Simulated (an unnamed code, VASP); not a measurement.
**Be2B3: VASP beside the unnamed code**

```
Be B
1.0
     1.81470   -2.32097    0.00000
     1.81470    2.32097    0.00000
     0.00000    0.00000    4.36868
Be B
2 3
Direct
  0.18952 0.18952 0.18952
  0.81048 0.81048 0.18952
  0.50000 0.50000 0.74758
  0.84210 0.15790 0.50000
  0.15790 0.84210 0.50000
```

Alike in both runs: task relaxation of cell and atoms; functional PBE; k mesh 6 × 6 × 4; occupations gaussian, width 0.1 eV; no spin polarisation.

|  | VASP | unnamed code |
| --- | --- | --- |
| version | VASP 6.6.1 | unnamed code |
| potentials or method | VASP PAW PBE potentials, release 64 (Be, B) | scalar-relativistic, plane waves, PAW |
| plane-wave cutoff (eV) | 600 | 420 |
| valence electrons in the cell | 13 | 13 |

```tsv
	VASP	unnamed code	unnamed code less VASP
gap on the k mesh at the Fermi level, each at its own relaxed structure (eV)	none	none	-
relaxed volume (Å³/atom)	8.50	8.47	-0.025
relaxed cell length with the largest relative difference (Å)	3.536	3.529	-0.0071
energy change over the relaxation (meV/atom)	-1266	-1259	+6.6
```

A gap of «none» marks a metal or a gap that the smearing closes.

Caveats: the k mesh is coarse (spacing up to 0.37 Å⁻¹), so the values aren't converged; the volume moved by over 15 % (VASP).

Run times:

- unnamed code: 23 s of wall time on 1 thread of an Intel Xeon 6975P-C (Granite Rapids), started by `dft run input.yaml --threads 1 --pin off --max-ram 2560MiB --backend cpu --events-out ev --progress --plain --runs-dir out`.

Each run was timed once on a host shared with other jobs, which can slow it. The unnamed code's time covers its whole relaxation, of 22 steps. The unnamed code was a development build. These times show the scale of the cost.
